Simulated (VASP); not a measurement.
An input for Quantum ESPRESSO's pw.x (written as the equivalent of a VASP run, and not itself run):

```
&CONTROL
  calculation = 'vc-relax'
  pseudo_dir = './pseudo'
  outdir = './out'
  tprnfor = .true.
  tstress = .true.
  nstep = 60
  forc_conv_thr = 0.00039
/
&SYSTEM
  ibrav = 0
  nat = 2
  ntyp = 2
  ecutwfc = 94
  occupations = 'smearing'
  smearing = 'methfessel-paxton'
  degauss = 0.00735
  input_dft = 'pbesol'
  nspin = 2
  starting_magnetization(1) = 0.3
/
&ELECTRONS
  conv_thr = 7.3e-08
  electron_maxstep = 100
/
&IONS
/
&CELL
/
ATOMIC_SPECIES
  Cr 51.996 Cr.upf
  Sb 121.760 Sb.upf
CELL_PARAMETERS angstrom
     0.0000000    3.2100670    3.2100670
     3.2100670    0.0000000    3.2100670
     3.2100670    3.2100670    0.0000000
ATOMIC_POSITIONS crystal
  Cr   0.0000000  0.0000000  0.0000000
  Sb   0.2500000  0.2500000  0.2500000
K_POINTS automatic
  9 9 9 0 0 0
```

**Question.** Write the VASP files for the same calculation (PBEsol).

**Answer.** This is not unique; one that fits is 
**POSCAR**
```
CrSb
1
    0.0000000000     3.2100670000     3.2100670000
    3.2100670000     0.0000000000     3.2100670000
    3.2100670000     3.2100670000     0.0000000000
Cr Sb
1 1
Direct
  0.0000000000   0.0000000000   0.0000000000
  0.2500000000   0.2500000000   0.2500000000
```

**INCAR**
```
GGA  =  PS   ! PBEsol
ENCUT  =  400   ! plane-wave cut-off (eV)
LMAXMIX  =  4   ! l cut-off of mixed one-centre charges
ISIF  =  3
LREAL  =  .False.   ! projection in real space or not
ISPIN  =  2
IBRION  =  2   ! conjugate gradients
EDIFFG  =  -0.01   ! ionic stop
EDIFF  =  1E-6   ! SCF stop (eV)
NSW  =  60   ! most ionic steps
SIGMA  =  0.1   ! width (eV)
NELM  =  100
MAGMOM  =  3.0 0.0
SYSTEM  =  CrSb
ISMEAR  =  1   ! Methfessel-Paxton
PREC  =  Accurate
LORBIT  =  10
LASPH  =  .True.   ! aspherical one-centre terms
LWAVE  =  .False.
ALGO  =  Normal   ! blocked Davidson
LCHARG  =  .False.
```

KPOINTS:
```
Automatic mesh
0
Gamma
9 9 9
0 0 0
```

POTCAR, in this order: Cr_pv Sb (PBE.64 set). Program: vasp_std.

What does not carry over: the potentials are each code's own (VASP's PAW set, PseudoDojo norm-conserving files in pw.x), so ENCUT and ecutwfc are chosen apart and not converted; conv_thr bounds pw.x's estimated SCF error, while EDIFF bounds the energy change between steps; starting_magnetization is a fraction of the valence charge and MAGMOM a moment in μB, so they match only roughly; forc_conv_thr acts on force components and is met together with etot_conv_thr.

The structure was generated: CrSb was put into the zinc blende type (F-43m), which need not be its known phase. This run relaxes it. Symmetry was kept, so distortions that lower it aren't found.
